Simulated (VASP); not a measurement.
Calculation: LDA (Ceperley-Alder, Perdew-Zunger), VASP's LDA PAW potentials (set 64) (plane waves; VASP 6.6.1).

VASP ran on this input.

**KPOINTS**
```
Automatic mesh
0
Gamma
9 9 3
0 0 0
```

### INCAR
```
LASPH = .TRUE.   # aspherical one-centre terms
LWAVE = .FALSE.
NSW = 40   # most ionic steps
EDIFF = 1E-6
LREAL = .FALSE.   # projection in real space or not
NELM = 100
LCHARG = .FALSE.
PREC = Accurate
SIGMA = 0.05   # width (eV)
SYSTEM = SiC
ENCUT = 620   # plane-wave cut-off (eV)
ISIF = 4
IBRION = 2
EDIFFG = -0.005
ISMEAR = 0   # Gaussian
ALGO = Normal
```

**POSCAR**
```
SiC
1.0
  1.5452428607  -2.6764392273   0.0000000000
  1.5452428607   2.6764392273   0.0000000000
  0.0000000000   0.0000000000  10.1169987134
Si C
4 4
direct
  0.0000000000   0.0000000000   0.0003197096
  0.0000000000   0.0000000000   0.5003197096
  0.6666670000   0.3333330000   0.7502771471
  0.3333330000   0.6666670000   0.2502771471
  0.0000000000   0.0000000000   0.8128590399
  0.0000000000   0.0000000000   0.3128590399
  0.6666670000   0.3333330000   0.5621741034
  0.3333330000   0.6666670000   0.0621741034
```

POTCAR, in this order: Si C (LDA.64 set). Program: vasp_std.

Output

OSZICAR:
```
       N       E                     dE             d eps       ncg     rms          rms(c)
DAV:   1     0.999166608744E+02    0.99917E+02   -0.16344E+04  1008   0.156E+03
DAV:   2    -0.661968604597E+02   -0.16611E+03   -0.15767E+03  1431   0.238E+02
DAV:   3    -0.743971731900E+02   -0.82003E+01   -0.81482E+01  1248   0.544E+01
DAV:   4    -0.745392345239E+02   -0.14206E+00   -0.14172E+00  1264   0.819E+00
DAV:   5    -0.745427589332E+02   -0.35244E-02   -0.35235E-02  1213   0.124E+00    0.179E+01
DAV:   6    -0.668766290317E+02    0.76661E+01   -0.26870E+01  1173   0.247E+01    0.803E+00
DAV:   7    -0.666214207376E+02    0.25521E+00   -0.17531E+00  1387   0.690E+00    0.329E+00
DAV:   8    -0.665508034787E+02    0.70617E-01   -0.11168E-01  1173   0.187E+00    0.970E-01
DAV:   9    -0.665424139033E+02    0.83896E-02   -0.14076E-02  1247   0.697E-01    0.163E-01
DAV:  10    -0.665424997050E+02   -0.85802E-04   -0.83901E-04  1203   0.176E-01    0.824E-02
DAV:  11    -0.665425064418E+02   -0.67368E-05   -0.39257E-05  1246   0.463E-02    0.198E-02
DAV:  12    -0.665425024316E+02    0.40102E-05   -0.70312E-06  1203   0.138E-02    0.943E-03
DAV:  13    -0.665425022331E+02    0.19851E-06   -0.14572E-06   824   0.590E-03
   1 F= -.66542502E+02 E0= -.66542502E+02  d E =-.665425E+02
       N       E                     dE             d eps       ncg     rms          rms(c)
DAV:   1    -0.665425094006E+02   -0.69690E-05   -0.75289E-04  1123   0.203E-01    0.896E-03
DAV:   2    -0.665425087783E+02    0.62230E-06   -0.14836E-05  1366   0.252E-02    0.507E-03
DAV:   3    -0.665425081007E+02    0.67758E-06   -0.10643E-06   779   0.722E-03
   2 F= -.66542508E+02 E0= -.66542508E+02  d E =-.586761E-05
```

### OUTCAR
```
------------------------ aborting loop because EDIFF is reached ----------------------------------------
  FORCE on cell =-STRESS in cart. coord.  units (eV):
  Direction    XX          YY          ZZ          XY          YZ          ZX
  --------------------------------------------------------------------------------------
  Total       -3.4329580     -3.4329582     -3.4226778      0.0000000      0.0000000      0.0000000
  in kB      -65.7269157    -65.7269195    -65.5300926      0.0000000      0.0000000      0.0000000
  external PRESSURE =     -65.6613093 kB  Pullay stress =       0.0000000 kB
  volume of cell :       83.68
      direct lattice vectors                 reciprocal lattice vectors
     1.545151162 -2.676280396 -0.000000000     0.323592935 -0.186826463  0.000000000
     1.545151162  2.676280396  0.000000000     0.323592935  0.186826463  0.000000000
     0.000000000  0.000000000 10.118199576     0.000000000 -0.000000000  0.098831812
  FREE ENERGIE OF THE ION-ELECTRON SYSTEM (eV)
  ---------------------------------------------------
  free  energy   TOTEN  =       -66.5425081007 eV

  energy  without entropy=      -66.5425081007  energy(sigma->0) =      -66.54250810

 reached required accuracy - stopping structural energy minimisation
```
(Selected blocks of OUTCAR.)

**CONTCAR**
```
SiC
   1.00000000000000
     1.5451511616164535   -2.6762803963989854   -0.0000000000000000
     1.5451511616164535    2.6762803963989854    0.0000000000000000
     0.0000000000000000    0.0000000000000000   10.1181995758967531
  Si              C
     4     4
Direct
     0.0000000000000000    1.0000000000000000    0.0002752570956843
     1.0000000000000000    0.0000000000000000    0.5002752570956842
     0.6666669999999968    0.3333330000000032    0.7502818309918114
     0.3333330000000032    0.6666669999999968    0.2502818309918114
     0.0000000000000000    0.0000000000000000    0.8128595967771709
     1.0000000000000000    0.0000000000000000    0.3128595967771708
     0.6666669999999968    0.3333330000000032    0.5622133151353274
     0.3333330000000032    0.6666669999999968    0.0622133151353273
```

### OUTCAR
```
 val. band max:        8.0018018902   @ k =   0.0000   0.0000   0.0000

 cond. band min:      10.2728966924   @ k =   0.4444   0.0000   0.0000


 Fermi energy:         8.2815479521

 k-point     1 :       0.0000    0.0000    0.0000
  band No.  band energies     occupation
      1      -7.3031      2.00000
      2      -6.1316      2.00000
      3      -6.0955      2.00000
      4      -3.7278      2.00000
      5      -0.5658      2.00000
      6       3.6622      2.00000
      7       3.7019      2.00000
      8       6.8191      2.00000
      9       6.8191      2.00000
     10       7.2789      2.00000
     11       7.2789      2.00000
     12       7.4179      2.00000
     13       7.4179      2.00000
     14       7.9488      2.00000
     15       8.0018      2.00000
     16       8.0018      2.00000
     17      12.9536      0.00000
     18      13.5275      0.00000
     19      14.1532      0.00000
     20      14.2034      0.00000
     21      14.7976      0.00000

 k-point     2 :       0.1111    0.0000    0.0000
  band No.  band energies     occupation
      1      -7.0901      2.00000
      2      -5.9255      2.00000
      3      -5.8884      2.00000
      4      -3.5472      2.00000
      5      -0.3718      2.00000
      6       3.7207      2.00000
      7       3.7645      2.00000
      8       5.7056      2.00000
      9       6.3767      2.00000
     10       6.4393      2.00000
     11       6.5242      2.00000
     12       7.0412      2.00000
     13       7.1273      2.00000
     14       7.2448      2.00000
     15       7.8039      2.00000
     16       7.9019      2.00000
     17      13.2280      0.00000
     18      13.8437      0.00000
     19      13.9068      0.00000
     20      14.4991      0.00000
     21      14.7232      0.00000

 k-point     3 :       0.2222    0.0000    0.0000
  band No.  band energies     occupation
      1      -6.4609      2.00000
      2      -5.3207      2.00000
      3      -5.2801      2.00000
...
```

The compound is SiC in the 4h structure. This cell is one point of a volume scan, at 1.03 of the reference volume. Symmetry was kept, so distortions that lower it aren't found. The band edges are read on the 9 9 3 mesh, which misses M (0.5 0 0), where 4H-SiC has its conduction band minimum; the k-point printed for it is only the nearest one on the mesh.
